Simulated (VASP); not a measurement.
# TePO3 (Pm-3m) in VASP: relaxation of cell and atoms with r2SCAN

Aim: the relaxation of cell and atoms of TePO3 with r2SCAN.

Everything below comes from runs of VASP 6.6.1. Logs are shortened: lines on timing, memory, paths and dates and some standing lists are left out, and cuts for length are marked.

## 1. The cell of the first run

It takes space group Pm-3m (No. 221, cubic). The conventional cell has a = 4.101 Å, b = 4.101 Å, c = 4.101 Å, α = 90.00°, β = 90.00°, γ = 90.00°. Within 3.8 Å of Te (site symmetry m-3m) lie 12 O at 2.90 Å and 8 P at 3.55 Å. P (site symmetry m-3m) has 6 O at 2.05 Å within 2.7 Å. Within 2.7 Å of O (site symmetry 4/mmm) lie 2 P at 2.05 Å.

## 2. Relaxation of cell and atoms, r2SCAN

Input file POSCAR:

```
TePO3
1.0
    4.1011054702      0.0000000000      0.0000000000
    0.0000000000      4.1011054702      0.0000000000
    0.0000000000      0.0000000000      4.1011054702
Te P O
1 1 3
Direct
    0.0000000000      0.0000000000      0.0000000000
    0.5000000000      0.5000000000      0.5000000000
    0.0000000000      0.5000000000      0.5000000000
    0.5000000000      0.0000000000      0.5000000000
    0.5000000000      0.5000000000      0.0000000000
```

Input file INCAR.step1:

```
PREC     = Accurate       # precision mode
ENCUT    = 660            # plane-wave cutoff, eV
ISMEAR   = 0              # smearing method
SIGMA    = 0.1            # smearing width, eV
LREAL    = F              # projectors in reciprocal space
LASPH    = T              # aspherical terms in the spheres
NELM     = 120            # most SCF steps
GGA      = PE             # functional
ALGO     = Normal         # electronic algorithm
EDIFF    = 1E-5           # SCF threshold, eV
LWAVE    = T              # write WAVECAR
LCHARG   = F              # write CHGCAR
GGA_COMPAT= F            
IBRION   = 2              # ionic algorithm
ISIF     = 3              # what is computed and relaxed
EDIFFG   = -0.005         # ionic threshold
NELMIN   = 4            
NSW      = 100            # ionic steps
```

Input file INCAR.step2:

```
PREC     = Accurate       # precision mode
ENCUT    = 660            # plane-wave cutoff, eV
EDIFF    = 1E-7           # SCF threshold, eV
ISMEAR   = 0              # smearing method
SIGMA    = 0.1            # smearing width, eV
LREAL    = F              # projectors in reciprocal space
LASPH    = T              # aspherical terms in the spheres
NELM     = 120            # most SCF steps
ALGO     = Normal         # electronic algorithm
ISIF     = 3              # what is computed and relaxed
LWAVE    = F              # write WAVECAR
LCHARG   = F              # write CHGCAR
METAGGA  = R2SCAN         # meta-GGA
LMIXTAU  = T            
IBRION   = 2              # ionic algorithm
NSW      = 90             # ionic steps
EDIFFG   = -0.04          # ionic threshold
ISTART   = 1            
GGA_COMPAT= F            
NELMIN   = 4
```

Input file KPOINTS:

```
Automatic mesh
0
Gamma
  4 4 4
```

Potentials or basis: VASP PAW PBE potentials, release 64 (Te, P, O).

Started as:

```sh
> cat potpaw_PBE.64/Te/POTCAR potpaw_PBE.64/P/POTCAR potpaw_PBE.64/O/POTCAR > POTCAR
> cp INCAR.step1 INCAR
> mpirun -np 1 vasp_std > vasp.out
> cp INCAR.step2 INCAR
> mpirun -np 1 vasp_std > vasp.out
```

OUTCAR:

```text
PREC = Accurate
   ENCUT = 660
   EDIFF = 1E-7
   ISMEAR = 0
   LREAL = F
   LASPH = T
   NELM = 120
   ISIF = 3
   METAGGA = R2SCAN
   IBRION = 2
   NSW = 90
   EDIFFG = -0.04
   ISTART = 1
   NELMIN = 4

 ion  position               nearest neighbor table
   1  0.000  0.000  0.000-
   2  0.500  0.500  0.500-   3 2.05   4 2.05   5 2.05   5 2.05   4 2.05   3 2.05
   3  0.000  0.500  0.500-   2 2.05   2 2.05
   4  0.500  0.000  0.500-   2 2.05   2 2.05
   5  0.500  0.500  0.000-   2 2.05   2 2.05

  LATTYP: Found a simple cubic cell.
 ALAT       =     4.1011054702

  Lattice vectors:

 A1 = (   4.1011054702,   0.0000000000,   0.0000000000)
 A2 = (   0.0000000000,   4.1011054702,   0.0000000000)
 A3 = (   0.0000000000,   0.0000000000,   4.1011054702)

Analysis of symmetry for initial positions (statically):
=====================================================================
 Subroutine PRICEL returns:
 Original cell was already a primitive cell.

 Routine SETGRP: Setting up the symmetry group for a
 simple cubic supercell.

 Subroutine GETGRP returns: Found 48 space group operations
 (whereof 48 operations were pure point group operations)
 out of a pool of 48 trial point group operations.

The static configuration has the point symmetry O_h .

Analysis of symmetry for dynamics (positions and initial velocities):
=====================================================================
 Subroutine PRICEL returns:
 Original cell was already a primitive cell.

 Routine SETGRP: Setting up the symmetry group for a
 simple cubic supercell.

 Subroutine GETGRP returns: Found 48 space group operations
 (whereof 48 operations were pure point group operations)
 out of a pool of 48 trial point group operations.

The dynamic configuration has the point symmetry O_h .

 Subroutine INISYM returns: Found 48 space group operations
 (whereof 48 operations are pure point group operations),
 and found     1 'primitive' translations

----------------------------------------------------------------------------------------

                                     Primitive cell

  volume of cell :      68.9768

  direct lattice vectors                    reciprocal lattice vectors
     4.101105470  0.000000000  0.000000000     0.243836694  0.000000000  0.000000000
     0.000000000  4.101105470  0.000000000     0.000000000  0.243836694  0.000000000
     0.000000000  0.000000000  4.101105470     0.000000000  0.000000000  0.243836694

  length of vectors
     4.101105470  4.101105470  4.101105470     0.243836694  0.243836694  0.243836694

  position of ions in fractional coordinates (direct lattice)
     0.000000000  0.000000000  0.000000000
     0.500000000  0.500000000  0.500000000
     0.000000000  0.500000000  0.500000000
     0.500000000  0.000000000  0.500000000
     0.500000000  0.500000000  0.000000000

  ion indices of the primitive-cell ions
   primitive index   ion index
                 1           1
                 2           2
                 3           3
                 4           4
                 5           5

----------------------------------------------------------------------------------------

 KPOINTS: Automatic mesh

Automatic generation of k-mesh.
 Grid dimensions read from file:
 generate k-points for:    4    4    4

 Generating k-lattice:

  Cartesian coordinates                     Fractional coordinates (reciprocal lattice)
     0.060959174  0.000000000  0.000000000     0.250000000  0.000000000  0.000000000
     0.000000000  0.060959174  0.000000000     0.000000000  0.250000000  0.000000000
     0.000000000  0.000000000  0.060959174     0.000000000  0.000000000  0.250000000

  Length of vectors
     0.060959174  0.060959174  0.060959174

  Shift w.r.t. Gamma in fractional coordinates (k-lattice)
     0.000000000  0.000000000  0.000000000

 Subroutine IBZKPT returns following result:
 ===========================================

 Found     10 irreducible k-points:

 Following reciprocal coordinates:
            Coordinates               Weight
  0.000000  0.000000  0.000000      1.000000
  0.250000  0.000000  0.000000      6.000000
  0.500000  0.000000  0.000000      3.000000
  0.250000  0.250000  0.000000     12.000000
  0.500000  0.250000  0.000000     12.000000
  0.500000  0.500000  0.000000      3.000000
  0.250000  0.250000  0.250000      8.000000
  0.500000  0.250000  0.250000     12.000000
  0.500000  0.500000  0.250000      6.000000
  0.500000  0.500000  0.500000      1.000000
   k-points           NKPTS =     10   k-points in BZ     NKDIM =     10   number of bands    NBANDS=     18
   number of dos      NEDOS =    301   number of ions     NIONS =      5
   total plane-waves  NPLWV =  46656
   dimension x,y,z NGX =    36 NGY =   36 NGZ =   36
   dimension x,y,z NGXF=    72 NGYF=   72 NGZF=   72
   ions per type =               1   1   3
   NGX,Y,Z   is equivalent  to a cutoff of  14.59, 14.59, 14.59 a.u.
   NGXF,Y,Z  is equivalent  to a cutoff of  29.19, 29.19, 29.19 a.u.
 SYSTEM =  unknown system
   PREC   = accura    normal or accurate (medium, high low for compatibility)
   ISTART =      1    job   : 0-new  1-cont  2-samecut
   ICHARG =      0    charge: 1-file 2-atom 10-const
   ISPIN  =      1    spin polarized calculation?
   LNONCOLLINEAR =      F non collinear calculations
   LSORBIT =      F    spin-orbit coupling
   LASPH  =      T    aspherical Exc in radial PAW
   ENCUT  =  660.0 eV  48.51 Ry    6.96 a.u.   8.59  8.59  8.59*2*pi/ulx,y,z
   NELM   =    120;   NELMIN=  4; NELMDL=  0     # of ELM steps
   EDIFF  = 0.1E-06   stopping-criterion for ELM
   LREAL  =      F    real-space projection
   EDIFFG = -.4E-01   stopping-criterion for IOM
   NSW    =     90    number of steps for IOM
   IBRION =      2    ionic relax: 0-MD 1-quasi-New 2-CG
   NFREE  =      1    steps in history (QN), initial steepest desc. (CG)
   ISIF   =      3    stress and relaxation
   ISYM   =      2    0-nonsym 1-usesym 2-fastsym
   POTIM  = 0.5000    time-step for ionic-motion
   TEBEG  =    0.0;   TEEND  =   0.0 temperature during run
   PSTRESS=    0.0 pullay stress
   NELECT =      29.0000    total number of electrons
   NUPDOWN=      -1.0000    fix difference up-down
   EMIN   =  10.00;   EMAX   =-10.00  energy-range for DOS
   EFERMI =   0.00;   METHOD = LEGACY
   ISMEAR =     0;   SIGMA  =   0.10  broadening in eV -4-tet -1-fermi 0-gaus
   EFERMI_NEDOS =   21; number of points for ismear=-14 and -15
   IALGO  =     38    algorithm
   IMIX   =      4    mixing-type and parameters
     AMIX     =   0.40;   BMIX     =  1.00
     AMIX_MAG =   1.60;   BMIX_MAG =  1.00
  volume/ion in A,a.u.               =      13.80        93.10
  Fermi-wavevector in a.u.,A,eV,Ry     =   1.226422  2.317601 20.464668  1.504111
  Thomas-Fermi vector in A             =   2.361423
   LORBIT       =      0    0 simple, 1 ext, 2 COOP (PROOUT), +10 PAW based schemes
   METAGGA = R2SCAN    functional components
   LHFCALC =     F    Hartree Fock is set to
   AEXX    =    0.0000 exact exchange contribution
   IVDW    =     0    specifies the selected vdW correction
   LEPSILON=     F    determine dielectric tensor
   LRPA    =     F    only Hartree local field effects (RPA)
 conjugate gradient relaxation of ions
 non-spin polarized calculation
 Gauss-broadening in eV      SIGMA  =   0.10
  energy-cutoff  :      660.00
  volume of cell :       68.98
 maximum number of plane-waves:      2680
 NGX is ok and might be reduce to    36
   NGX = 17   NGY = 17   NGZ = 17

--------------------------------------- Ionic step        1  -------------------------------------------

 number of electron      28.9999989 magnetization

 Free energy of the ion-electron system (eV)
  ---------------------------------------------------
  ext. energy  EPLUGINS =         0.00000000
  ---------------------------------------------------
  free energy    TOTEN  =       -52.48081405 eV

  energy without entropy =      -52.44250197  energy(sigma->0) =      -52.46165801

------------------------ aborting loop because EDIFF is reached ----------------------------------------

  FORCE on cell =-STRESS in cart. coord.  units (eV):
  Direction    XX          YY          ZZ          XY          YZ          ZX
  --------------------------------------------------------------------------------------
  -------------------------------------------------------------------------------------
  Total       -9.0327527     -9.0327527     -9.0327527      0.0000000     -0.0000000      0.0000000
  in kB     -209.8108241   -209.8108241   -209.8108241      0.0000000     -0.0000000      0.0000000
  external PRESSURE =    -209.8108241 kB  Pullay stress =       0.0000000 kB
[... 24 lines left out ...]
  energy  without entropy=      -52.4425019738  energy(sigma->0) =      -52.46165801

--------------------------------------- Ionic step        2  -------------------------------------------

 number of electron      28.9999992 magnetization

 E-fermi :  10.6969     XC(G=0): -12.6812

 val. band max:       10.6675507924   @ k =   0.5000   0.2500   0.2500
 cond. band min:      10.7765419365   @ k =   0.2500   0.0000   0.0000
 fundamental gap:      0.1089911441
 Fermi energy:        10.6969460034

 k-point     1 :       0.0000    0.0000    0.0000
  band No.  band energies     occupation
      1     -14.0821      2.00000
      2     -10.3662      2.00000
      3     -10.3662      2.00000
      4      -1.0587      2.00000
      5      -0.5356      2.00000
      6      -0.5356      2.00000
[... 10 lines left out ...]
     17      12.8568      0.00000
     18      17.1302      0.00000
[... 223 lines left out ...]
  energy  without entropy=      -53.3183488287  energy(sigma->0) =      -53.33198070

--------------------------------------- Ionic step        3  -------------------------------------------

 number of electron      29.0000000 magnetization

 Free energy of the ion-electron system (eV)
  ---------------------------------------------------
  ext. energy  EPLUGINS =         0.00000000
  ---------------------------------------------------
  free energy    TOTEN  =       -53.49926361 eV

  energy without entropy =      -53.46926400  energy(sigma->0) =      -53.48426381

 E-fermi :   9.4137     XC(G=0): -12.2990

 val. band max:        9.3774601019   @ k =   0.5000   0.2500   0.0000
 cond. band min:       9.4625548181   @ k =   0.2500   0.0000   0.0000
 fundamental gap:      0.0850947162
 Fermi energy:         9.4136874705

 k-point     1 :       0.0000    0.0000    0.0000
  band No.  band energies     occupation
      1     -14.3447      2.00000
      2     -11.0571      2.00000
      3     -11.0571      2.00000
      4      -2.2025      2.00000
      5      -0.9165      2.00000
      6      -0.9165      2.00000
[... 10 lines left out ...]
     17      11.3465      0.00000
     18      16.0471      0.00000
[... 219 lines left out ...]
  FREE ENERGIE OF THE ION-ELECTRON SYSTEM (eV)
  ---------------------------------------------------
  free  energy   TOTEN  =       -53.4992636115 eV

  energy  without entropy=      -53.4692640006  energy(sigma->0) =      -53.48426381

 reached required accuracy - stopping structural energy minimisation
```

Wall time 6.1 min (1 thread of Intel Xeon 8481C, shared host); peak memory 0.24 GiB.

Results:

```yaml
Free_energy: -53.4993 eV
Relaxed_volume: 11.26 Å³/atom
Relaxed_cell: a = 3.832 Å, b = 3.832 Å, c = 3.832 Å, α = 90.00°, β = 90.00°, γ = 90.00°
Space_group_after_relaxing_to_0.1_Å: Pm-3m (No. 221)
Energy_gained_by_relaxing: 203.7 meV/atom
Ionic_steps: 3
Pressure_after_relaxing: -0.1 GPa
Band_gap_on_the_k_mesh: zero (an odd number of electrons rules out a gap without spin polarisation)
```

Step by step:
```
step  energy change (eV)  largest force (eV/Å)  pressure (GPa)  volume (Å³)
   1              0.0000                0.0000          -20.98        68.98
   2             -0.8648                0.0000           13.97        52.47
   3             -1.0184                0.0000           -0.11        56.28
```

Final structure:
```cif
data_structure
_symmetry_space_group_name_H-M 'P 1'
_symmetry_Int_Tables_number 1
_cell_length_a 3.8322
_cell_length_b 3.8322
_cell_length_c 3.8322
_cell_angle_alpha 90.000
_cell_angle_beta 90.000
_cell_angle_gamma 90.000
_cell_volume 56.28
loop_
_atom_site_label
_atom_site_type_symbol
_atom_site_fract_x
_atom_site_fract_y
_atom_site_fract_z
_atom_site_occupancy
Te1 Te 0.00000 0.00000 0.00000 1
P1 P 0.50000 0.50000 0.50000 1
O1 O 0.00000 0.50000 0.50000 1
O2 O 0.50000 0.00000 0.50000 1
O3 O 0.50000 0.50000 0.00000 1
```

Levels at points of the mesh, in eV from the Fermi level:
```tsv
k point	band 12	band 13	band 14	band 15	band 16	band 17
(0.00, 0.00, 0.00)	-4.26	-4.26	-4.26	1.93	1.93	1.93
(0.50, 0.00, 0.00)	-4.20	-3.98	-2.28	-0.42	0.79	0.79
(0.50, 0.50, 0.00)	-4.82	-3.06	-0.89	0.51	0.51	2.14
(0.50, 0.50, 0.50)	-3.05	-3.05	1.86	1.86	1.86	1.86
```

Caveat: the k points lie up to 0.41 Å⁻¹ apart in the final cell, too coarse for converged energies and pressures of a metal; the volume moved by over 15 % at a fixed basis, so the end points are rough; the PAW data sets were made with another functional, which shifts forces and pressure a little; spin-orbit coupling is left out, which moves the levels of the heavy elements; an odd number of electrons without spin polarisation forces a metal; a magnetic or distorted state may lie lower.

The gap in the log of VASP goes by the Fermi energy; the results here count the filled bands.